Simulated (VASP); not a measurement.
# SrHfTe3 (Pm-3m) in VASP: a series of runs

Runs on SrHfTe3. Level: r2SCAN. Tasks: single point, relaxation of cell and atoms.

All numbers are computed with VASP 6.6.1; they aren't measurements. Logs are shortened: lines on timing, memory, paths and dates and some standing lists are left out, and cuts for length are marked.

### 1 The cell of the first run

It takes space group Pm-3m (No. 221, cubic). The conventional cell has a = 5.610 Å, b = 5.610 Å, c = 5.610 Å, α = 90.00°, β = 90.00°, γ = 90.00°. Sr (site symmetry m-3m) has 12 Te at 3.97 Å and 8 Hf at 4.86 Å within 5.2 Å. Hf (site symmetry m-3m) has 6 Te at 2.81 Å within 3.7 Å. Within 3.7 Å of Te (site symmetry 4/mmm) lie 2 Hf at 2.81 Å.

### 2 Single point, r2SCAN

The input, POSCAR:

```
SrHfTe3
1.0
    5.6101693186      0.0000000000      0.0000000000
    0.0000000000      5.6101693186      0.0000000000
    0.0000000000      0.0000000000      5.6101693186
Sr Hf Te
1 1 3
Direct
    0.0000000000      0.0000000000      0.0000000000
    0.5000000000      0.5000000000      0.5000000000
    0.5000000000      0.0000000000      0.5000000000
    0.5000000000      0.5000000000      0.0000000000
    0.0000000000      0.5000000000      0.5000000000
```

The input, INCAR.step1:

```
SYSTEM = SrHfTe3
  PREC = Accurate
  ENCUT = 520
  ISMEAR = 0
  SIGMA = 0.03
  LREAL = .False.
  LASPH = .True.
  NELM = 100
  NBANDS = 27
  GGA = PE
  ALGO = Normal
  EDIFF = 1E-4
  LWAVE = .True.
  LCHARG = .False.
```

The input, INCAR.step2:

```
SYSTEM = SrHfTe3
  PREC = Accurate
  ENCUT = 520
  EDIFF = 1E-7
  ISMEAR = 0
  SIGMA = 0.03
  LREAL = .False.
  LASPH = .True.
  NELM = 100
  ALGO = Normal
  ISIF = 2
  LWAVE = .False.
  LCHARG = .False.
  METAGGA = R2SCAN
  LMIXTAU = .True.
  NBANDS = 27
  ISTART = 1
```

The input, KPOINTS:

```
Automatic mesh
0
Gamma
  6 6 6
  0 0 0
```

Potentials or basis: VASP PAW PBE potentials, release 64 (Sr_sv, Hf_pv, Te).

Run with:

```bash
cat potpaw_PBE.64/Sr_sv/POTCAR potpaw_PBE.64/Hf_pv/POTCAR potpaw_PBE.64/Te/POTCAR > POTCAR
cp INCAR.step1 INCAR
mpirun -np 1 vasp_std > vasp.out
cp INCAR.step2 INCAR
mpirun -np 1 vasp_std > vasp.out
```

OUTCAR:

```text
SYSTEM = SrHfTe3
   PREC = Accurate
   ENCUT = 520
   EDIFF = 1E-7
   ISMEAR = 0
   LREAL = .False.
   LASPH = .True.
   NELM = 100
   ISIF = 2
   METAGGA = R2SCAN
   ISTART = 1

 ion  position               nearest neighbor table
   1  0.000  0.000  0.000-   3 3.97   4 3.97   5 3.97   3 3.97   5 3.97   4 3.97   5 3.97   5 3.97
                             3 3.97   4 3.97   3 3.97   4 3.97
   2  0.500  0.500  0.500-   3 2.81   4 2.81   5 2.81   4 2.81   3 2.81   5 2.81
   3  0.500  0.000  0.500-   2 2.81   2 2.81   1 3.97   1 3.97   1 3.97   1 3.97
   4  0.500  0.500  0.000-   2 2.81   2 2.81   1 3.97   1 3.97   1 3.97   1 3.97
   5  0.000  0.500  0.500-   2 2.81   2 2.81   1 3.97   1 3.97   1 3.97   1 3.97

  LATTYP: Found a simple cubic cell.
 ALAT       =     5.6101693186

  Lattice vectors:

 A1 = (   5.6101693186,   0.0000000000,   0.0000000000)
 A2 = (   0.0000000000,   5.6101693186,   0.0000000000)
 A3 = (   0.0000000000,   0.0000000000,   5.6101693186)

Analysis of symmetry for initial positions (statically):
=====================================================================
 Subroutine PRICEL returns:
 Original cell was already a primitive cell.

 Routine SETGRP: Setting up the symmetry group for a
 simple cubic supercell.

 Subroutine GETGRP returns: Found 48 space group operations
 (whereof 48 operations were pure point group operations)
 out of a pool of 48 trial point group operations.

The static configuration has the point symmetry O_h .

Analysis of symmetry for dynamics (positions and initial velocities):
=====================================================================
 Subroutine PRICEL returns:
 Original cell was already a primitive cell.

 Routine SETGRP: Setting up the symmetry group for a
 simple cubic supercell.

 Subroutine GETGRP returns: Found 48 space group operations
 (whereof 48 operations were pure point group operations)
 out of a pool of 48 trial point group operations.

The dynamic configuration has the point symmetry O_h .

 Subroutine INISYM returns: Found 48 space group operations
 (whereof 48 operations are pure point group operations),
 and found     1 'primitive' translations

----------------------------------------------------------------------------------------

                                     Primitive cell

  volume of cell :     176.5745

  direct lattice vectors                    reciprocal lattice vectors
     5.610169319  0.000000000  0.000000000     0.178247740  0.000000000  0.000000000
[... 91 lines left out ...]
   IBRION =     -1    ionic relax: 0-MD 1-quasi-New 2-CG
   NFREE  =      0    steps in history (QN), initial steepest desc. (CG)
   ISIF   =      2    stress and relaxation
   ISYM   =      2    0-nonsym 1-usesym 2-fastsym
   POTIM  = 0.5000    time-step for ionic-motion
   TEBEG  =    0.0;   TEEND  =   0.0 temperature during run
   PSTRESS=    0.0 pullay stress
   NELECT =      38.0000    total number of electrons
   NUPDOWN=      -1.0000    fix difference up-down
   EMIN   =  10.00;   EMAX   =-10.00  energy-range for DOS
   EFERMI =   0.00;   METHOD = LEGACY
   ISMEAR =     0;   SIGMA  =   0.03  broadening in eV -4-tet -1-fermi 0-gaus
   EFERMI_NEDOS =   21; number of points for ismear=-14 and -15
   IALGO  =     38    algorithm
   IMIX   =      4    mixing-type and parameters
     AMIX     =   0.40;   BMIX     =  1.00
     AMIX_MAG =   1.60;   BMIX_MAG =  1.00
  volume/ion in A,a.u.               =      35.31       238.32
  Fermi-wavevector in a.u.,A,eV,Ry     =   0.981055  1.853925 13.095187  0.962469
  Thomas-Fermi vector in A             =   2.112032
   LORBIT       =      0    0 simple, 1 ext, 2 COOP (PROOUT), +10 PAW based schemes
   METAGGA = R2SCAN    functional components
   LHFCALC =     F    Hartree Fock is set to
   AEXX    =    0.0000 exact exchange contribution
   IVDW    =     0    specifies the selected vdW correction
   LEPSILON=     F    determine dielectric tensor
   LRPA    =     F    only Hartree local field effects (RPA)
 non-spin polarized calculation
 Gauss-broadening in eV      SIGMA  =   0.03
  energy-cutoff  :      520.00
  volume of cell :      176.57
 maximum number of plane-waves:      4788
 NGX is ok and might be reduce to    42
   NGX = 21   NGY = 21   NGZ = 21

 number of electron      38.0000001 magnetization

 Free energy of the ion-electron system (eV)
  ---------------------------------------------------
  ext. energy  EPLUGINS =         0.00000000
  ---------------------------------------------------
  free energy    TOTEN  =      -141.81731364 eV

  energy without entropy =     -141.81642988  energy(sigma->0) =     -141.81687176

 E-fermi :   4.4849     XC(G=0):  -9.1640

 val. band max:        4.4729125165   @ k =   0.1667   0.0000   0.0000
 cond. band min:       4.4966803833   @ k =   0.5000   0.5000   0.3333
 fundamental gap:      0.0237678667
 Fermi energy:         4.4848756379

 k-point     1 :       0.0000    0.0000    0.0000
  band No.  band energies     occupation
      1     -34.1586      2.00000
      2     -28.8273      2.00000
      3     -28.8273      2.00000
      4     -28.8273      2.00000
      5     -15.4400      2.00000
      6     -15.4400      2.00000
[... 589 lines left out ...]
     26       7.4744      0.00000
     27       8.0346      0.00000

------------------------ aborting loop because EDIFF is reached ----------------------------------------

  FORCE on cell =-STRESS in cart. coord.  units (eV):
  Direction    XX          YY          ZZ          XY          YZ          ZX
  --------------------------------------------------------------------------------------
  -------------------------------------------------------------------------------------
  Total       -0.1929159     -0.1929159     -0.1929159      0.0000000     -0.0000000      0.0000000
  in kB       -1.7504536     -1.7504536     -1.7504536      0.0000000     -0.0000000      0.0000000
  external PRESSURE =      -1.7504536 kB  Pullay stress =       0.0000000 kB

 VOLUME and BASIS-vectors are now :
 -----------------------------------------------------------------------------
  energy-cutoff  :      520.00
  volume of cell :      176.57
      direct lattice vectors                 reciprocal lattice vectors
     5.610169319  0.000000000  0.000000000     0.178247740  0.000000000  0.000000000
     0.000000000  5.610169319  0.000000000     0.000000000  0.178247740  0.000000000
     0.000000000  0.000000000  5.610169319     0.000000000  0.000000000  0.178247740

 POSITION                                       TOTAL-FORCE (eV/Angst)
 -----------------------------------------------------------------------------------
      0.00000      0.00000      0.00000         0.000000      0.000000      0.000000
      2.80508      2.80508      2.80508         0.000000      0.000000      0.000000
      2.80508      0.00000      2.80508         0.000000      0.000000      0.000000
      2.80508      2.80508      0.00000         0.000000      0.000000      0.000000
      0.00000      2.80508      2.80508         0.000000      0.000000      0.000000
 -----------------------------------------------------------------------------------
    total drift:                                0.000000     -0.000000      0.000000

  FREE ENERGIE OF THE ION-ELECTRON SYSTEM (eV)
  ---------------------------------------------------
  free  energy   TOTEN  =      -141.8173136366 eV

  energy  without entropy=     -141.8164298816  energy(sigma->0) =     -141.81687176
```

OUTCAR.step1:

```text
SYSTEM = SrHfTe3
   PREC = Accurate
   ENCUT = 520
   ISMEAR = 0
   LREAL = .False.
   LASPH = .True.
   NELM = 100
[... 826 lines left out ...]
      2.80508      0.00000      2.80508         0.000000      0.000000      0.000000
      2.80508      2.80508      0.00000         0.000000      0.000000      0.000000
      0.00000      2.80508      2.80508         0.000000      0.000000      0.000000
 -----------------------------------------------------------------------------------
    total drift:                                0.000000     -0.000000      0.000000

  FREE ENERGIE OF THE ION-ELECTRON SYSTEM (eV)
  ---------------------------------------------------
  free  energy   TOTEN  =       -25.3219342630 eV

  energy  without entropy=      -25.3210684397  energy(sigma->0) =      -25.32150135
```

OSZICAR.step1:

```text
N       E                     dE             d eps       ncg     rms          rms(c)
DAV:   1     0.186456895803E+03    0.18646E+03   -0.16844E+04  1104   0.121E+03
DAV:   2    -0.131278995247E+02   -0.19958E+03   -0.19368E+03  1326   0.240E+02
DAV:   3    -0.263805005388E+02   -0.13253E+02   -0.13136E+02  1623   0.513E+01
DAV:   4    -0.267646565815E+02   -0.38416E+00   -0.38347E+00  1629   0.799E+00
DAV:   5    -0.267699369681E+02   -0.52804E-02   -0.52795E-02  1564   0.880E-01    0.426E+01
DAV:   6    -0.254667673814E+02    0.13032E+01   -0.35753E+00  1232   0.659E+00    0.289E+01
DAV:   7    -0.253155133294E+02    0.15125E+00   -0.81978E-01  1428   0.411E+00    0.404E+00
DAV:   8    -0.253236031480E+02   -0.80898E-02   -0.10784E-01  1701   0.111E+00    0.125E+00
DAV:   9    -0.253223647236E+02    0.12384E-02   -0.13765E-02  1247   0.459E-01    0.399E-01
DAV:  10    -0.253220811906E+02    0.28353E-03   -0.41372E-03  1461   0.249E-01    0.125E-01
DAV:  11    -0.253218836839E+02    0.19751E-03   -0.53106E-04  1263   0.847E-02    0.668E-02
DAV:  12    -0.253219342630E+02   -0.50579E-04   -0.42932E-04  1293   0.789E-02
   1 F= -.25321934E+02 E0= -.25321501E+02  d E =-.865823E-03
```

Wall time 3.5 min (1 thread of Intel Xeon 6975P-C (Granite Rapids), shared host); peak memory 0.35 GiB.

What came out:

```
Free energy            : -141.8173 eV
Pressure               : -0.2 GPa
Band gap on the k mesh : zero (bands 19 and 20 overlap by 0.09 eV)
```

Levels at points of the mesh, in eV from the Fermi level:
```csv
k point,band 15,band 16,band 17,band 18,band 19,band 20,band 21,band 22,band 23,band 24
"(0.00, 0.00, 0.00)",-1.42,-1.42,-0.62,-0.62,-0.62,-0.04,-0.04,-0.04,0.76,1.52
"(0.50, 0.00, 0.00)",-2.84,-2.84,-2.13,-0.99,-0.99,0.09,1.88,1.92,2.18,2.18
"(0.50, 0.50, 0.00)",-2.92,-2.87,-2.26,-2.26,-0.09,1.86,1.89,2.05,2.05,2.72
"(0.50, 0.50, 0.50)",-3.80,-3.80,0.05,0.05,0.05,1.12,2.23,2.23,2.23,2.99
```

Caveat: the PAW data sets were made with another functional, which shifts forces and pressure a little; spin-orbit coupling is left out, which moves the levels of the heavy elements.

### 3 Relaxation of cell and atoms, r2SCAN

This run uses another cell than the first one, of 20.40 Å³/atom.

POSCAR, as its differences from that of step 2:

```diff
@@ -2,5 +2,5 @@
 1.0
-    5.6101693186      0.0000000000      0.0000000000
-    0.0000000000      5.6101693186      0.0000000000
-    0.0000000000      0.0000000000      5.6101693186
+    4.6719479343      0.0000000000      0.0000000000
+    0.0000000000      4.6719479343      0.0000000000
+    0.0000000000      0.0000000000      4.6719479343
 Sr Hf Te
```

The input, INCAR.step1:

```
SYSTEM = SrHfTe3
PREC = Accurate ; ENCUT = 600
ISMEAR = 0 ; SIGMA = 0.03
LREAL = .False. ; LASPH = .True.
NELM = 100 ; GGA = PE
ALGO = Normal ; EDIFF = 1E-4
LWAVE = .True. ; LCHARG = .False.
```

The input, INCAR.step2:

```
SYSTEM = SrHfTe3
PREC = Accurate ; ENCUT = 600
EDIFF = 1E-6 ; ISMEAR = 0
SIGMA = 0.03 ; LREAL = .False.
LASPH = .True. ; NELM = 100
ALGO = Normal ; ISIF = 3
LWAVE = .False. ; LCHARG = .False.
METAGGA = R2SCAN ; LMIXTAU = .True.
IBRION = 2 ; NSW = 80
EDIFFG = -0.02 ; ISTART = 1
```

The input, KPOINTS:

```
regular mesh
0
Gamma
  6 6 6
  0 0 0
```

Potentials or basis: VASP PAW PBE potentials, release 64 (Sr_sv, Hf_pv, Te).

Run with:

```bash
cat potpaw_PBE.64/Sr_sv/POTCAR potpaw_PBE.64/Hf_pv/POTCAR potpaw_PBE.64/Te/POTCAR > POTCAR
cp INCAR.step1 INCAR
mpirun -np 1 vasp_std > vasp.out
cp INCAR.step2 INCAR
mpirun -np 1 vasp_std > vasp.out
```

Wall time 13 min (1 thread of Intel Xeon 6975P-C (Granite Rapids), shared host); peak memory 0.31 GiB.

Results (log left out):

```
Free energy                           : -141.8076 eV
Relaxed volume                        : 35.14 Å³/atom
Relaxed cell                          : a = 5.601 Å, b = 5.601 Å, c = 5.601 Å, α = 90.00°, β = 90.00°, γ = 90.00°
Space group after relaxing (to 0.1 Å) : Pm-3m (No. 221)
Energy gained by relaxing             : 2392.6 meV/atom
Ionic steps                           : 5
Pressure after relaxing               : 0.1 GPa
Band gap on the k mesh                : zero (bands 19 and 20 overlap by 0.10 eV)
```

The path:
```csv
step,energy change (eV),largest force (eV/Å),pressure (GPa),volume (Å³)
1,0.0000,0.0000,81.12,101.98
2,-4.4155,0.0000,-7.88,342.88
3,-11.8925,0.0000,-2.30,185.26
4,-11.9460,0.0000,-1.19,180.39
5,-11.9632,0.0000,0.05,175.69
```

Final structure:
```yaml
crystal:
  lattice:
    - [5.60080, 0.00000, 0.00000]
    - [0.00000, 5.60080, 0.00000]
    - [0.00000, 0.00000, 5.60080]
  atoms:
    - { symbol: Sr, position: [0.00000, 0.00000, 0.00000] }
    - { symbol: Hf, position: [0.50000, 0.50000, 0.50000] }
    - { symbol: Te, position: [0.50000, 0.00000, 0.50000] }
    - { symbol: Te, position: [0.50000, 0.50000, 0.00000] }
    - { symbol: Te, position: [0.00000, 0.50000, 0.50000] }
```

Levels at points of the mesh, in eV from the Fermi level:
| k point | band 16 | band 17 | band 18 | band 19 | band 20 | band 21 | band 22 | band 23 |
| --- | --- | --- | --- | --- | --- | --- | --- | --- |
| (0.00, 0.00, 0.00) | -1.43 | -0.62 | -0.62 | -0.62 | -0.05 | -0.05 | -0.05 | 0.77 |
| (0.50, 0.00, 0.00) | -2.85 | -2.14 | -0.99 | -0.99 | 0.08 | 1.89 | 1.94 | 2.19 |
| (0.50, 0.50, 0.00) | -2.87 | -2.27 | -2.27 | -0.09 | 1.87 | 1.91 | 2.06 | 2.06 |
| (0.50, 0.50, 0.50) | -3.81 | 0.06 | 0.06 | 0.06 | 1.12 | 2.25 | 2.25 | 2.25 |

Caveat: the volume moved by over 15 % at a fixed basis, so the end points are rough; the PAW data sets were made with another functional, which shifts forces and pressure a little; spin-orbit coupling is left out, which moves the levels of the heavy elements.

The gap in the log of VASP goes by the Fermi energy; the results here count the filled bands.